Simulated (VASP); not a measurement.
# MgAs2C (P1) in VASP: further runs

MgAs2C is run at these levels: PBE; tasks: single point.

Program: VASP 6.6.1. These are calculated values, not measurements. Logs are shortened: lines on timing, memory, paths and dates and some standing lists are left out, and cuts for length are marked.

### Step 1. The cell of the first run

The typed cell holds 16 atoms: a = 6.103 Å, b = 6.103 Å, c = 7.832 Å, α = 90.00°, β = 90.00°, γ = 90.00°.

### Step 2. Single point, PBE

Input file INCAR:

```
SYSTEM = MgAs2C
ALGO = Normal
EDIFF = 1E-6
ENCUT = 520
GGA = PE
ISIF = 2
ISMEAR = -1
LASPH = .True.
LCHARG = .False.
LREAL = Auto
LWAVE = .False.
NBANDS = 46
NELM = 100
PREC = Accurate
SIGMA = 0.19
```

Input file KPOINTS:

```
k-points
0
Gamma
  2 2 2
  0 0 0
```

Input file POSCAR:

```
MgAs2C
1.0
    6.1029189738      0.0000000000      0.0000000000
    0.0000000000      6.1029189738      0.0000000000
    0.0000000000      0.0000000000      7.8321635374
Mg As C
4 8 4
Direct
   -0.0116971895      0.0419977721     -0.0479195816
    0.0423240094      0.4971809413     -0.0351777639
    0.4384451131     -0.1736374028     -0.0308852080
    0.5455858114      0.3040813761     -0.0330939208
    0.0238336771      0.2679637411      0.3542408157
    0.2489764335     -0.0087705572      0.6544320705
   -0.0219768607      0.7494308903      0.3412804121
    0.3045763852      0.5225938627      0.6575870097
    0.5320355741      0.1945621440      0.3492953112
    0.7000138816      0.0320984108      0.6747449762
    0.5008616390      0.8263629292      0.3246695486
    0.7042375982      0.5160571545      0.6792224108
    0.2999400791      0.2553140566      0.5206018721
    0.2650133497      0.7616049009      0.5048864188
    0.7489465319      0.2659950111      0.5407203233
    0.7028580944      0.7599878058      0.5101405226
```

Potentials or basis: VASP PAW PBE potentials, release 64 (Mg, As, C).

Launch:

```bash
$ cat potpaw_PBE.64/Mg/POTCAR potpaw_PBE.64/As/POTCAR potpaw_PBE.64/C/POTCAR > POTCAR
$ mpirun -np 1 vasp_std > vasp.out
```

OUTCAR:

```text
SYSTEM = MgAs2C
   EDIFF = 1E-6
   ENCUT = 520
   GGA = PE
   ISIF = 2
   ISMEAR = -1
   LASPH = .True.
   LREAL = Auto
   NELM = 100
   PREC = Accurate

 ion  position               nearest neighbor table
   1  0.988  0.042  0.952-  10 2.80   2 2.80   6 2.84   3 3.05   4 3.14   2 3.34   3 3.61
   2  0.042  0.497  0.965-   1 2.80   8 2.89  12 3.05   3 3.14   4 3.25   4 3.29   1 3.34
   3  0.438  0.826  0.969-  11 2.81   6 2.90   4 2.99   1 3.05  10 3.07   2 3.14   8 3.17   4 3.25
                             1 3.61
   4  0.546  0.304  0.967-  12 2.77  10 2.98   3 2.99   9 3.07   8 3.13   1 3.14   2 3.25   3 3.25
                             2 3.29
   5  0.024  0.268  0.354-  13 2.13  15 2.22
   6  0.249  0.991  0.654-  14 1.83  13 1.95  10 2.77   1 2.84   8 2.88   3 2.90
   7  0.978  0.749  0.341-  16 2.14  14 2.17
   8  0.305  0.523  0.658-  14 1.90  13 1.95  12 2.45   6 2.88   2 2.89   4 3.13   3 3.17
   9  0.532  0.195  0.349-  13 1.99  15 2.05  11 2.26   4 3.07
  10  0.700  0.032  0.675-  15 1.80  16 2.10   6 2.77   1 2.80   4 2.98   3 3.07
  11  0.501  0.826  0.325-  16 1.95  14 2.05   9 2.26   3 2.81
  12  0.704  0.516  0.679-  15 1.89  16 1.99   8 2.45   4 2.77   2 3.05
  13  0.300  0.255  0.521-   6 1.95   8 1.95   9 1.99   5 2.13
  14  0.265  0.762  0.505-   6 1.83   8 1.90  11 2.05   7 2.17
  15  0.749  0.266  0.541-  10 1.80  12 1.89   9 2.05   5 2.22
  16  0.703  0.760  0.510-  11 1.95  12 1.99  10 2.10   7 2.14

  LATTYP: Found a simple tetragonal cell.
 ALAT       =     6.1029189738
 C/A-ratio  =     1.2833471280

  Lattice vectors:

 A1 = (   6.1029189738,   0.0000000000,   0.0000000000)
 A2 = (   0.0000000000,   6.1029189738,   0.0000000000)
 A3 = (   0.0000000000,   0.0000000000,   7.8321635374)

Analysis of symmetry for initial positions (statically):
=====================================================================
 Subroutine PRICEL returns:
 Original cell was already a primitive cell.

 Routine SETGRP: Setting up the symmetry group for a
 simple tetragonal supercell.

 Subroutine GETGRP returns: Found  1 space group operations
 (whereof  1 operations were pure point group operations)
 out of a pool of 16 trial point group operations.

The static configuration has the point symmetry C_1 .

Analysis of symmetry for dynamics (positions and initial velocities):
=====================================================================
 Subroutine PRICEL returns:
 Original cell was already a primitive cell.

 Routine SETGRP: Setting up the symmetry group for a
 simple tetragonal supercell.

 Subroutine GETGRP returns: Found  1 space group operations
 (whereof  1 operations were pure point group operations)
 out of a pool of 16 trial point group operations.

The dynamic configuration has the point symmetry C_1 .

 Subroutine INISYM returns: Found  1 space group operations
 (whereof  1 operations are pure point group operations),
 and found     1 'primitive' translations

----------------------------------------------------------------------------------------

                                     Primitive cell

  volume of cell :     291.7138

  direct lattice vectors                    reciprocal lattice vectors
     6.102918974  0.000000000  0.000000000     0.163856018  0.000000000  0.000000000
     0.000000000  6.102918974  0.000000000     0.000000000  0.163856018  0.000000000
     0.000000000  0.000000000  7.832163537     0.000000000  0.000000000  0.127678641

  length of vectors
     6.102918974  6.102918974  7.832163537     0.163856018  0.163856018  0.127678641

  position of ions in fractional coordinates (direct lattice)
     0.988302811  0.041997772  0.952080418
     0.042324009  0.497180941  0.964822236
     0.438445113  0.826362597  0.969114792
     0.545585811  0.304081376  0.966906079
     0.023833677  0.267963741  0.354240816
     0.248976433  0.991229443  0.654432071
[... 8 lines left out ...]
     0.748946532  0.265995011  0.540720323
     0.702858094  0.759987806  0.510140523

  ion indices of the primitive-cell ions
   primitive index   ion index
                 1           1
                 2           2
                 3           3
                 4           4
                 5           5
                 6           6
[... 8 lines left out ...]
                15          15
                16          16

----------------------------------------------------------------------------------------

 KPOINTS: k-points

Automatic generation of k-mesh.
 Grid dimensions read from file:
 generate k-points for:    2    2    2

 Generating k-lattice:

  Cartesian coordinates                     Fractional coordinates (reciprocal lattice)
     0.081928009  0.000000000  0.000000000     0.500000000  0.000000000  0.000000000
     0.000000000  0.081928009  0.000000000     0.000000000  0.500000000  0.000000000
     0.000000000  0.000000000  0.063839321     0.000000000  0.000000000  0.500000000

  Length of vectors
     0.081928009  0.081928009  0.063839321

  Shift w.r.t. Gamma in fractional coordinates (k-lattice)
     0.000000000  0.000000000  0.000000000

 Subroutine IBZKPT returns following result:
 ===========================================

 Found      8 irreducible k-points:

 Following reciprocal coordinates:
            Coordinates               Weight
  0.000000  0.000000  0.000000      1.000000
  0.500000  0.000000  0.000000      1.000000
  0.000000  0.500000  0.000000      1.000000
  0.500000  0.500000  0.000000      1.000000
  0.000000  0.000000  0.500000      1.000000
  0.500000  0.000000  0.500000      1.000000
  0.000000  0.500000  0.500000      1.000000
  0.500000  0.500000  0.500000      1.000000
   k-points           NKPTS =      8   k-points in BZ     NKDIM =      8   number of bands    NBANDS=     46
   number of dos      NEDOS =    301   number of ions     NIONS =     16
   total plane-waves  NPLWV = 138240
   dimension x,y,z NGX =    48 NGY =   48 NGZ =   60
   dimension x,y,z NGXF=    96 NGYF=   96 NGZF=  120
   ions per type =               4   8   4
   NGX,Y,Z   is equivalent  to a cutoff of  13.08, 13.08, 12.74 a.u.
   NGXF,Y,Z  is equivalent  to a cutoff of  26.15, 26.15, 25.47 a.u.
 SYSTEM =  MgAs2C
   PREC   = accura    normal or accurate (medium, high low for compatibility)
   ISTART =      0    job   : 0-new  1-cont  2-samecut
   ICHARG =      2    charge: 1-file 2-atom 10-const
   ISPIN  =      1    spin polarized calculation?
   LNONCOLLINEAR =      F non collinear calculations
   LSORBIT =      F    spin-orbit coupling
   LASPH  =      T    aspherical Exc in radial PAW
   ENCUT  =  520.0 eV  38.22 Ry    6.18 a.u.  11.35 11.35 14.56*2*pi/ulx,y,z
   NELM   =    100;   NELMIN=  2; NELMDL= -5     # of ELM steps
   EDIFF  = 0.1E-05   stopping-criterion for ELM
   LREAL  =      T    real-space projection
   EDIFFG = 0.1E-04   stopping-criterion for IOM
   NSW    =      0    number of steps for IOM
   IBRION =     -1    ionic relax: 0-MD 1-quasi-New 2-CG
   NFREE  =      0    steps in history (QN), initial steepest desc. (CG)
   ISIF   =      2    stress and relaxation
   ISYM   =      2    0-nonsym 1-usesym 2-fastsym
   POTIM  = 0.5000    time-step for ionic-motion
   TEBEG  =    0.0;   TEEND  =   0.0 temperature during run
   PSTRESS=    0.0 pullay stress
   NELECT =      64.0000    total number of electrons
   NUPDOWN=      -1.0000    fix difference up-down
   EMIN   =  10.00;   EMAX   =-10.00  energy-range for DOS
   EFERMI =   0.00;   METHOD = LEGACY
   ISMEAR =    -1;   SIGMA  =   0.19  broadening in eV -4-tet -1-fermi 0-gaus
   EFERMI_NEDOS =   21; number of points for ismear=-14 and -15
   IALGO  =     38    algorithm
   IMIX   =      4    mixing-type and parameters
     AMIX     =   0.40;   BMIX     =  1.00
     AMIX_MAG =   1.60;   BMIX_MAG =  1.00
  volume/ion in A,a.u.               =      18.23       123.04
  Fermi-wavevector in a.u.,A,eV,Ry     =   0.987376  1.865870 13.264471  0.974911
  Thomas-Fermi vector in A             =   2.118825
   LORBIT       =      0    0 simple, 1 ext, 2 COOP (PROOUT), +10 PAW based schemes
   GGA     = PE    functional components
   LHFCALC =     F    Hartree Fock is set to
   AEXX    =    0.0000 exact exchange contribution
   IVDW    =     0    specifies the selected vdW correction
   LEPSILON=     F    determine dielectric tensor
   LRPA    =     F    only Hartree local field effects (RPA)
 non-spin polarized calculation
  energy-cutoff  :      520.00
  volume of cell :      291.71
 maximum number of plane-waves:      7897
 NGX is ok and might be reduce to    48
   NGX = 23   NGY = 23   NGZ = 29

 number of electron      64.0000000 magnetization

 Free energy of the ion-electron system (eV)
  ---------------------------------------------------
  ext. energy  EPLUGINS =         0.00000000
  ---------------------------------------------------
  free energy    TOTEN  =       -69.49281315 eV

  energy without entropy =      -68.88856955  energy(sigma->0) =      -69.19069135

 E-fermi :   4.9898     XC(G=0):  -9.6210

 val. band max:        4.9162468231   @ k =   0.0000   0.0000   0.5000
 cond. band min:       5.0198832466   @ k =   0.0000   0.5000   0.0000
 fundamental gap:      0.1036364235
 Fermi energy:         4.9897692212

 k-point     1 :       0.0000    0.0000    0.0000
  band No.  band energies     occupation
      1     -12.3964      2.00000
      2     -10.2607      2.00000
      3      -9.4114      2.00000
      4      -9.1314      2.00000
      5      -8.0160      2.00000
      6      -7.1106      2.00000
[... 36 lines left out ...]
     43       7.9567      0.00000
     44       8.2050      0.00000

 k-point     2 :       0.5000    0.0000    0.0000
  band No.  band energies     occupation
      1     -12.1384      2.00000
      2     -10.8069      2.00000
      3      -9.2384      2.00000
      4      -8.9999      2.00000
      5      -8.2166      2.00000
      6      -7.4041      2.00000
[... 36 lines left out ...]
     43       8.0260      0.00000
     44       8.1821      0.00000

 k-point     3 :       0.0000    0.5000    0.0000
  band No.  band energies     occupation
      1     -11.8025      2.00000
      2     -11.3103      2.00000
      3      -9.3322      2.00000
      4      -9.1508      2.00000
      5      -8.1123      2.00000
      6      -7.6371      2.00000
[... 36 lines left out ...]
     43       7.8245      0.00000
     44       8.3088      0.00000

 k-point     4 :       0.5000    0.5000    0.0000
  band No.  band energies     occupation
      1     -11.5632      2.00000
      2     -11.0768      2.00000
      3      -9.9657      2.00000
      4      -9.7438      2.00000
      5      -8.0464      2.00000
      6      -7.2098      2.00000
[... 36 lines left out ...]
     43       7.6154      0.00000
     44       7.7902      0.00000

 k-point     5 :       0.0000    0.0000    0.5000
  band No.  band energies     occupation
      1     -12.3922      2.00000
      2     -10.2598      2.00000
      3      -9.4143      2.00000
      4      -9.1484      2.00000
      5      -8.0229      2.00000
      6      -7.1122      2.00000
[... 36 lines left out ...]
     43       8.1474      0.00000
     44       8.3718      0.00000

 k-point     6 :       0.5000    0.0000    0.5000
  band No.  band energies     occupation
      1     -12.1347      2.00000
      2     -10.8040      2.00000
      3      -9.2454      2.00000
      4      -9.0086      2.00000
      5      -8.2155      2.00000
      6      -7.4170      2.00000
[... 36 lines left out ...]
     43       8.0221      0.00000
     44       8.3942      0.00000

 k-point     7 :       0.0000    0.5000    0.5000
  band No.  band energies     occupation
      1     -11.7985      2.00000
      2     -11.3073      2.00000
      3      -9.3315      2.00000
      4      -9.1554      2.00000
      5      -8.1378      2.00000
      6      -7.6625      2.00000
[... 36 lines left out ...]
     43       7.9320      0.00000
     44       8.2857      0.00000

 k-point     8 :       0.5000    0.5000    0.5000
  band No.  band energies     occupation
      1     -11.5594      2.00000
      2     -11.0746      2.00000
      3      -9.9630      2.00000
      4      -9.7418      2.00000
      5      -8.0734      2.00000
      6      -7.2310      2.00000
[... 36 lines left out ...]
     43       8.4750      0.00000
     44       8.6630      0.00000
 [bands above 44 left out]

------------------------ aborting loop because EDIFF is reached ----------------------------------------

  FORCE on cell =-STRESS in cart. coord.  units (eV):
  Direction    XX          YY          ZZ          XY          YZ          ZX
  --------------------------------------------------------------------------------------
  -------------------------------------------------------------------------------------
  Total        9.2433498     20.1602313      7.4067916     -0.1512625     -2.2669900      2.0244855
  in kB       50.7671770    110.7258793     40.6802633     -0.8307780    -12.4509712     11.1190657
  external PRESSURE =      67.3911065 kB  Pullay stress =       0.0000000 kB

 VOLUME and BASIS-vectors are now :
 -----------------------------------------------------------------------------
  energy-cutoff  :      520.00
  volume of cell :      291.71
      direct lattice vectors                 reciprocal lattice vectors
     6.102918974  0.000000000  0.000000000     0.163856018  0.000000000  0.000000000
     0.000000000  6.102918974  0.000000000     0.000000000  0.163856018  0.000000000
     0.000000000  0.000000000  7.832163537     0.000000000  0.000000000  0.127678641

 POSITION                                       TOTAL-FORCE (eV/Angst)
 -----------------------------------------------------------------------------------
      6.03153      0.25631      7.45685        -0.025925     -0.661001      0.379201
      0.25830      3.03426      7.55665        -0.002917      0.649689      0.186627
      2.67579      5.04322      7.59027         0.107181     -0.266371      0.243942
      3.32967      1.85578      7.57297        -0.209371      0.114094      0.956392
      0.14546      1.63536      2.77447        -0.289996      0.059353      0.903772
      1.51948      6.04939      5.12562        -0.121679      2.061588      2.253162
[... 8 lines left out ...]
      4.57076      1.62335      4.23501         1.642588      0.670195     -3.556899
      4.28949      4.63814      3.99550         2.876026      0.879282     -0.154326
 -----------------------------------------------------------------------------------
    total drift:                                0.016377      0.004597     -0.009525

  FREE ENERGIE OF THE ION-ELECTRON SYSTEM (eV)
  ---------------------------------------------------
  free  energy   TOTEN  =       -69.4928131492 eV

  energy  without entropy=      -68.8885695468  energy(sigma->0) =      -69.19069135
```

Run time: 77 s. Hardware: 1 thread of Intel Xeon 6975P-C (Granite Rapids), shared host; peak memory 0.37 GiB.

Results:

```yaml
Free_energy: -69.4928 eV
Pressure: 6.7 GPa
Largest_force: 4.255 eV/Å
Band_gap_on_the_k_mesh: zero (bands 32 and 33 overlap by 0.63 eV)
```

Forces on the atoms (eV/Å):
```
Mg  -0.026 -0.661  0.379
Mg  -0.003  0.650  0.187
Mg   0.107 -0.266  0.244
Mg  -0.209  0.114  0.956
As  -0.290  0.059  0.904
As  -0.122  2.062  2.253
As   0.143  0.012  1.104
As  -1.278 -1.226  0.775
As   0.007  3.670 -0.602
As   0.387 -3.624  2.196
As  -0.876 -2.726  0.018
As   1.080  1.221  0.025
C   -2.012 -0.298 -1.698
C   -1.428 -0.535 -3.030
C    1.643  0.670 -3.557
C    2.876  0.879 -0.154
```

Caveat: the k points lie up to 0.51 Å⁻¹ apart, too coarse for converged energies and pressures of a metal; the atoms stand as in a frame of molecular dynamics; forces of over 1 eV/Å act on the atoms, so gaps and moduli don't describe the material at rest.

(Part 1 of 2 ends here.)

The gap in the log of VASP goes by the Fermi energy; the results here count the filled bands.